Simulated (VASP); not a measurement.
VASP runs on V (bcc) share one base input (PBE GGA, plane waves, VASP's PBE PAW potentials (set 64)) and change the settings named in each case.

### INCAR
```
ALGO  =  Normal
EDIFF  =  1E-6
ENCUT  =  400
GGA  =  PE
ISIF  =  2
ISMEAR  =  1
LASPH  =  T
LCHARG  =  F
LMAXMIX  =  4
LREAL  =  F
LWAVE  =  F
NELM  =  100
PREC  =  Accurate
SIGMA  =  0.1
SYSTEM  =  V
```

### POSCAR
```
V
1.5464830
 -1.0000000000   0.9974374112   0.9715140742
  1.0000000000  -0.9974374112   0.9715140742
  1.0000000000   0.9974374112  -0.9715140742
V
1
Cartesian
  0.0000000000   0.0000000000   0.0000000000
```

KPOINTS:
```
Automatic mesh
0
G
 15 15 15
```

POTCAR, in this order: V_sv (PBE.64 set). Program: vasp_std.

| change | electronic steps |
|---|---|
| base run | 10 |
| ALGO = Fast | 13 |
| ALGO = VeryFast | 18 |
| ALGO = All | 18 |
| ALGO = Damped | 23 |
| ALGO = Conjugate | 18 |

Left out are runs that ran out of time, are held back, or changed the cell or the kind of run, fixed moments of cells without a moment, rows past the twelfth, gaps on odd meshes, pressures of charged cells and columns that move by less than the noise.

The compound is V in the bcc structure. The cell was not relaxed at this level, it is distorted from the ideal structure. The run is not spin-polarised, so no magnetic state was tried.
